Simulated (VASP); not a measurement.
# TlF: single point with PBE

Crystal: TlF.

```
Tl F
1.0
     3.36008    0.08484    0.00000
     0.08484    3.36008    0.00000
     0.00000    0.00000    3.36008
Tl F
1 1
Direct
  0.00000 0.00000 0.00000
  0.50000 0.50000 0.50000
```

The cell was built by a generator and needn't be a form met in nature.

The cell isn't the ideal one: shear_xy strain +5.0%.

```yaml
Program: VASP 6.6.1
Task: single point
Functional: PBE
Potentials_or_basis: VASP PAW PBE potentials, release 64 (Tl_d, F)
Cutoff: 520 eV
k_mesh: 8 × 8 × 8
Occupations: fermi-dirac, width 0.02 eV
Spin: no spin polarisation
```

| Item | Value |
| --- | --- |
| Pressure | 2.5 GPa |
| Band gap on the k mesh | 1.39 eV, indirect (least direct gap 1.75 eV) |

Stress tensor (GPa, compression positive):
```
 2.53 -0.25  0.00
-0.25  2.53  0.00
 0.00  0.00  2.57
```

Levels at points of the mesh, in eV from the valence-band top:
| k point | band 8 | band 9 | band 10 | band 11 | band 12 | band 13 |
| --- | --- | --- | --- | --- | --- | --- |
| (0.00, 0.00, 0.00) | -2.37 | -2.30 | -2.23 | 9.50 | 9.62 | 9.77 |
| (0.50, 0.00, 0.00) | -1.97 | -1.97 | -0.36 | 1.39 | 9.93 | 9.98 |
| (0.50, 0.50, 0.00) | -3.40 | -2.28 | -2.02 | 4.03 | 4.60 | 10.50 |
| (0.00, 0.00, 0.50) | -1.98 | -1.95 | -0.36 | 1.40 | 9.92 | 10.08 |
| (0.50, 0.00, 0.50) | -3.43 | -2.27 | -2.02 | 4.30 | 4.32 | 10.48 |
| (0.50, 0.50, 0.50) | -2.46 | -2.41 | 0.00 | 3.34 | 3.62 | 3.90 |

It took 54 s on 1 thread of Intel(R) Xeon(R) Platinum 8375C CPU @ 2.90GHz (Ice Lake), with other jobs on the host, peak memory 0.2 GiB.

Caveat: spin-orbit coupling is left out, which as a rule narrows the gap of such compounds by several tenths of an eV. A k mesh can miss the band edges.
